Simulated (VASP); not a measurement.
Here is the system:

```
CELL_PARAMETERS angstrom
      4.44805     0.00000     0.00000
      0.00000     4.52924     0.00000
      0.00000     0.00000     2.98596
ATOMIC_POSITIONS crystal
  Cr 0.50000 0.50000 0.50000
  Cr 0.00000 0.00000 0.00000
  O  0.79297 0.18982 0.50000
  O  0.20703 0.81018 0.50000
  O  0.29297 0.31018 0.00000
  O  0.70703 0.68982 0.00000
```

All values below come from PBEsol GGA, VASP's PBE PAW potentials (set 64) (plane waves; VASP). Settings: 400 eV cut-off, 4×4×5 Γ-centred mesh, Gaussian smearing of 0.27 eV, potentials Cr_pv O.

At this cut-off the stress carries a Pulay error, which pulls relaxed volumes low. Energy and stress use the plane-wave basis of the starting cell. The run has a spin-polarised start. Other spin orders were not tried in this run.

### Question
The ions, cell shape and volume are relaxed. Which structure does the run end with?

### Answer

```
CELL_PARAMETERS angstrom
      4.34738     0.00000     0.00000
      0.00000     4.38656     0.00000
      0.00000     0.00000     2.88016
ATOMIC_POSITIONS crystal
  Cr 0.50000 0.50000 0.50000
  Cr 0.00000 0.00000 0.00000
  O  0.80018 0.19436 0.50000
  O  0.19982 0.80564 0.50000
  O  0.30018 0.30564 0.00000
  O  0.69982 0.69436 0.00000
```
Space group Pnnm (58), at a tolerance of 0.03 Å. The cell ends with 4.00 μB, on the sites 2.05 2.05 -0.06 -0.06 -0.06 -0.06 μB.

### Question
How do energy and volume change from the first to the last step?

### Answer
The energy (σ→0) changes by -75.8 meV/atom and the volume by -8.7 %, in 18 ionic steps.

```
step  E(σ→0) (eV)  max force (eV/Å)  pressure (GPa)  volume (Å³)
----  -----------  ----------------  --------------  -----------
1        -52.8213             0.366          -24.82        60.16
2        -52.0326             1.035           59.64        47.62
3        -53.2731             0.061           -1.22        55.07
4        -53.2740             0.045           -0.06        54.88
5        -53.2739             0.038            0.50        54.78
6        -53.2741             0.028           -0.56        54.97
7        -53.2742             0.030           -0.22        54.92
8        -53.2744             0.027           -0.01        54.90
9        -53.2744             0.033            0.01        54.89
10       -53.2746             0.028            0.09        54.89
11       -53.2751             0.017            0.23        54.87
12       -53.2756             0.026            0.50        54.83
13       -53.2757             0.027            0.25        54.86
14       -53.2758             0.029           -0.08        54.93
15       -53.2758             0.030           -0.26        54.96
16       -53.2759             0.021           -0.23        54.96
17       -53.2761             0.005           -0.27        54.98
18       -53.2761             0.007            0.00        54.92
```

The structure comes from a computed database's CrO2 entry (Pnnm); how it stands against other phases isn't given here. This run relaxes it. Symmetry was kept, so distortions that lower it aren't found. The k-mesh is coarse (spacing up to 0.44 per Å, 2π included), so the numbers may not be converged in it. The run is one of a series of settings (EDIFFG = -0.01, IBRION = 2, ISIF = 3, NSW = 50 against the base run), some of them coarse on purpose.
